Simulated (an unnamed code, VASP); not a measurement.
# Te2W: VASP beside the unnamed code, part 2 of 2

Aim: how closely do two programs agree when they are given the same cell, functional and k mesh? The cell is taken from a series of runs on this material, whose earlier steps may have relaxed, scaled, displaced or heated it; both programs get it as it stands.

VASP 6.6.1 and the unnamed code.

So far: Starting point; VASP: zone-centre phonons, LDA.

## (3) the unnamed code: zone-centre phonons, LDA

Level of this step: the unnamed code beside VASP: Kohn-Sham DFT, plane waves, LDA (unnamed code).

The unnamed code runs on its PAW soft_1 files.

The same cell, functional (in two slightly different forms), mesh and smearing now go to the unnamed code, which takes its cutoff from its data sets.

input.yaml reads:

```yaml
crystal:
  lattice:
    - [3.4485297149, 0.0, 0.0]
    - [-1.7242648574, 2.9865143388, 0.0]
    - [0.0, 0.0, 30.424]
  atoms:
    - { symbol: W, position: [0.0, 0.0, 0.328687878] }
    - { symbol: Te, position: [0.3333333333, 0.6666666667, 0.3891759912] }
    - { symbol: Te, position: [0.6666666667, 0.3333333333, 0.2681997648] }
  periodic: [true, true, false]
kpoints:
  mp_grid: { grid: [15, 15, 1] }
hamiltonian:
  xc: lda
  pseudopotentials: { kind: paw, paw: { folder: soft_1 }, xc_functional: pbe }
scf:
  occupations: { method: methfessel_paxton, width: 0.2 }
output:
  eigenvalues: true
phonons:
  method: dfpt
```

Command:

```bash
$ dft run input.yaml --threads 4 --pin off --max-ram 16384MiB --backend cpu --events-out ev --progress --plain --runs-dir out
```

Numbers of over 12 decimals in the logs are rounded to 6 here.

Output:

```text
Warning: crystal.symmetry: narrowed to the stabiliser of the run's FFT grids — unitary ops 12 → 6. A phonons.method: dfpt run fills in the rows of the dynamical matrix that it does not solve by its symmetry operations, which is exact only for operations that map its FFT grids onto themselves: filled in by any other, the frequencies could depend on the order in which like atoms are typed, or, by more than the grids' own error, on where the crystal sits among the grids' points. Excluded: 6 operations. The run can therefore solve more perturbations, solve them on more k-points, or both, and cost more. [rest of the remark cut]
Engine: dft, aarch64-unknown-linux-gnu
Pseudopotentials: kind: paw
Pseudopotential: W, paw, valence charge 14, recommended cutoff 420 eV (normal), soft_1/W.paw
Pseudopotential: Te, paw, valence charge 16, recommended cutoff 420 eV (normal), soft_1/Te.paw
Functional definition: SPW92
  exchange = slater_x
  correlation = pw_c
Crystal: 3 atoms, lattice volume = 313.339 Å³
Basis set: ecut = 420 eV, 6089 PW (Γ), exchange–correlation on 48×48×432 points (8 copies of the dense FFT grid, shifted against one another)
Bands: 28, of which v1, the nominal top of the filled ones, is band 23 counted from 1 (22 counted from 0)
Symmetry: 12 space group operations
k-points: 64 of 225 (irreducible under 2 space group operations, time reversal used)
Non-local potential: W, projectors of the file, l = 0: 3, l = 1: 2, l = 2: 2, l = 3: 1
Non-local potential: Te, projectors of the file, l = 0: 2, l = 1: 2, l = 2: 2, l = 3: 1
PAW form: soft (Blöchl's): semilocal exchange-correlation on the pseudo side does not see the compensation charge
PAW frozen core: W, regenerated for the run's functional, and the local potential with it (the file was generated under x = pbe(κ = 0.804, μ = 0.219515), c = pbe(β = 0.066725))
PAW frozen core: Te, regenerated for the run's functional, and the local potential with it (the file was generated under x = pbe(κ = 0.804, μ = 0.219515), c = pbe(β = 0.066725))
PAW one-centre angular grid: W, 590 points (default); XC on 64 Gauss nodes
PAW one-centre angular grid: Te, 590 points (default); XC on 64 Gauss nodes
Initial density: superposition of atomic densities (neutral atoms: chi_scale 0, normalization atom)
Initial wavefunctions: pseudopotential atomic-orbital guess
Functional: x = slater, c = lda
SCF iter   1: F=—  HF=-23785.365319 eV  |F-HF|=—  |Δ(HF+E_count)|=         —  Δρ=1.47e-2  dr2=3.34e0  ethr=3.10e-3  ⟨swp⟩=16.1  Hψ=14078  notcnv=0
preconditioner: auto → LDOS  [metal: Δε(μ)=0.135 eV  Ē_g=7.773 eV  σ=0.200 eV  W_gap=0.48  n_scr=18 (ndim 8)  ℏωp=8.9 eV  f_vac=0.737  D(μ)=0.71/eV (n_scr^D=6)  β→1.0]
SCF iter   2: F=—  HF=-23785.883842 eV  |F-HF|=—  |Δ(HF+E_count)|=   5.19e-1  S|Δr|=    0.00e0  Δρ=2.04e-2  dr2=8.60e0  ethr=3.10e-3  ⟨swp⟩=5.5  Hψ=5201  notcnv=0  defer=3  recentre
SCF iter   3: F=—  HF=-23784.851025 eV  |F-HF|=—  |Δ(HF+E_count)|=    1.03e0  S|Δr|=    0.00e0  Δρ=4.72e-3  dr2=3.32e-1  ethr=3.10e-3  ⟨swp⟩=5.2  Hψ=5626  notcnv=0  defer=2
SCF iter   4: F=—  HF=-23784.803018 eV  |F-HF|=—  |Δ(HF+E_count)|=   4.80e-2  S|Δr|=    0.00e0  Δρ=6.17e-4  dr2=1.25e-3  ethr=7.22e-4  ⟨swp⟩=2.7  Hψ=3184  notcnv=0  defer=5
SCF iter   5: F=—  HF=-23784.802235 eV  |F-HF|=—  |Δ(HF+E_count)|=   7.83e-4  S|Δr|=    0.00e0  Δρ=1.55e-4  dr2=4.59e-5  ethr=2.71e-6  ⟨swp⟩=4.5  Hψ=4847  notcnv=0  defer=5
SCF iter   6: F=—  HF=-23784.802229 eV  |F-HF|=—  |Δ(HF+E_count)|=   5.72e-6  S|Δr|=    0.00e0  Δρ=3.83e-5  dr2=2.21e-6  ethr=9.99e-8  ⟨swp⟩=3.5  Hψ=4092  notcnv=0  defer=5
SCF iter   7: F=—  HF=-23784.802220 eV  |F-HF|=—  |Δ(HF+E_count)|=   9.06e-6  S|Δr|=    0.00e0  Δρ=9.66e-6  dr2=4.25e-7  ethr=4.80e-9  ⟨swp⟩=3.9  Hψ=4240  notcnv=0  defer=5
SCF iter   8: F=—  HF=-23784.802220 eV  |F-HF|=—  |Δ(HF+E_count)|=   4.86e-8  S|Δr|=    0.00e0  Δρ=1.70e-6  dr2=9.85e-9  ethr=9.24e-10  ⟨swp⟩=3.9  Hψ=4235  notcnv=0  defer=5
SCF iter   9: F=—  HF=-23784.802220 eV  |F-HF|=—  |Δ(HF+E_count)|=   1.94e-8  S|Δr|=    0.00e0  Δρ=5.43e-7  dr2=8.18e-10  ethr=2.14e-11  ⟨swp⟩=3.8  Hψ=4429  notcnv=0  defer=5
SCF iter  10: F=—  HF=-23784.802220 eV  |F-HF|=—  |Δ(HF+E_count)|=   3.74e-9  S|Δr|=    0.00e0  Δρ=1.50e-7  dr2=1.75e-10  ethr=1.78e-12  ⟨swp⟩=3.9  Hψ=4133  notcnv=0  defer=5
SCF iter  11: F=-23784.802220 eV  HF=-23784.802220 eV  |F-HF|=3.64e-11  |Δ(HF+E_count)|=   1.62e-9  S|Δr|=    0.00e0  Δρ=2.29e-8  dr2=4.34e-12  ethr=1.00e-12  ⟨swp⟩=16.6  Hψ=16345  notcnv=0
SCF 1 converged in 11 iterations: F = -23784.802220 eV  dr2 = 4.34e-12
  greatest PAW one-centre occupation: 0.999 electrons in one spin orbital (limit 2), on the W atom at site 0 (counted from 0), in its partial waves of l = 0
DFPT response loops at Γ: preconditioner auto → none (partly filled bands, converged f_vac=0.742); β = 0.50; Broyden in place of MSR1
SCF converged after 11 iterations
Stability not checked: this state was not tested for a lower state beside it, because cold or Methfessel-Paxton smearing, or corrected tetrahedra, fill the levels in a way that the test cannot read (fill_not_monotonic; see scf.lower_state_search)
Free energy (F): -23784.802220 eV
Harris-Foulkes:  -23784.802220 eV  (|F-HF|=3.64e-11)
Internal energy: -23784.805489 eV  (E = F + TS)
E sigma→0 (E₀):  -23784.803038 eV
Entropy (-TS):   0.003269 eV (1.090 meV/atom)
Fermi energy:    -4.233874 eV
--- Per-component energies (eV) ---
  E_band       = -1417.415137
  E_kinetic    = 772.784611
  E_local      = -110375.390646  (includes V_loc(G=0)·N_el)
  E_nonlocal   = 125.176863
  E_hartree    = 54732.281909
  E_xc         = -510.387827
  E_vxc        = -437.454108  (∫ρ·V_xc dr)
  E_paw        = -17363.977421  (= ΣΔE_a)
  E_vpaw       = -967.095652  (= ΣTr[D̂ρ^β])
  E_aug_tail   = 0.000292  (compensation charges beyond the density's cutoff)
  E_ewald      = 48833.066196
  E_core_change = 1.640534  (= ΣΔE_core)
  E_smearing   = 0.003269  (= −TS)
  E_closure    = 0.000000  (closes the sum)
  Σ components = -23784.802220   (vs F -23784.802220, Δ=0.00e0)
--- Band table (eV; the first three rows and the last of 64) ---
  k-point 0: bands = [... 19 lower, -6.9678, -5.7436, -4.9699, -4.9699, -2.8869, -2.8869, -0.8977 (-0.8986°), -0.5517, ... 1 higher]
  k-point 1: bands = [... 19 lower, -6.7710, -5.7557, -5.1348, -5.0873, -3.1741, -2.8272, -0.8559 (-0.8560°), -0.7723, ... 1 higher]
  k-point 2: bands = [... 19 lower, -6.6516, -6.0013, -5.4773, -5.3333, -3.5902, -2.7535, -1.6759 (-1.6759°), -0.6846, ... 1 higher]
  k-point 63: bands = [... 19 lower, -8.0953, -7.8917, -6.9926, -4.5371, -4.0949, -2.7860, -2.7403, -0.8017, ... 1 higher]
  ° read free of the cell's end (the report's vacuum.weakly_bound_levels)
--- Phonons (Γ-DFPT): 6 representative perturbations + reference, on 64 of 225 k-points (Σ response iterations 26) ---
  ASR residual: 3.874e-5 → 0.000e0 eV/Å²; symmetrization residual: 2.956e-5 eV/Å²
  The last average, over the group as it would stand without the narrowing to the FFT grids, took up to 3.058e-6 eV/Å² of the zone centre's force constants
  ASR residual per site (eV/Å²): 3.87e-5 1.40e-5 1.22e-5
  Γ frequencies (cm⁻¹): 0.00 0.00 0.00 118.87 118.87 152.81 152.81 168.97 218.30
  non-analytic LO–TO correction: not included (Born effective charges unavailable; polar crystals: no LO–TO splitting at Γ)
```

The job ended after 99 s (4 threads of Arm Neoverse V2, shared host; peak memory 1.8 GiB).

In the SCF lines HF is the Harris–Foulkes energy and dr2 the Hartree energy of the density residual, in eV; the loop may stop once dr2 is under the threshold and the program's other checks hold. Hψ counts applications of the Hamiltonian.

## (4) Differences

Known differences besides the potentials themselves: the unnamed code cuts the interaction across the vacuum, VASP repeats the sheet without a dipole correction; the data sets hold 46 valence electrons in the unnamed code (on its PAW soft_1 files) and 18 in VASP; the cutoff is 420 eV in the unnamed code and 600 eV in VASP; VASP's log shows a relativistic correction to its local exchange, the unnamed code's none. Total energies have different zeros and are not compared.

The two programs side by side:

```
                  quantity  unnamed  VASP  difference
optical mode 1 to 2 (cm⁻¹)   118.9  118.8     +0.09 %
optical mode 3 to 4 (cm⁻¹)   152.8  152.0     +0.55 %
     optical mode 5 (cm⁻¹)   169.0  170.3     -0.77 %
     optical mode 6 (cm⁻¹)   218.3  217.5     +0.38 %
```

Modes are paired by rising frequency, not by their patterns, so a pair may set unlike modes beside each other; they are those without the splitting of longitudinal modes. Where the cell holds vacuum, a pressure given here is an average over it and none of the material.

## (5) Summary of results

```
r.m.s. difference of the optical zone-centre modes, each program's sorted by frequency (zone-centre phonons, LDA) : 0.80 cm⁻¹
difference in optical mode 5 (zone-centre phonons, LDA)                                                           : -0.8 %
```

The r.m.s. difference of the optical zone-centre modes, each program's sorted by frequency is 0.80 cm⁻¹ (zone-centre phonons, LDA). The data sets hold unlike numbers of valence electrons (46 in the unnamed code and 18 in VASP), so part of the differences may come from the potentials. Among the rows given in per cent, the largest difference of the zone-centre phonons, LDA pair is in optical mode 5, -0.8 %. Such differences can come from data sets, numerical settings and the points named under the comparisons, not from the functional's error against experiment.

[Lines on the potential files, build, host, timing and source positions are cut from VASP's logs without a mark.]

[Logs are printed without paths, hosts, clocks, repeated set-up lines and the standing remarks that a program may print on its own settings, such as how far it seeks lower states.]

[Hosts, paths, dates, database ids (printed as entryN), source tags and the programs' standing remarks are cut or masked in the printed files.]

[VASP runs that did not converge can be left out without a line of their own.]
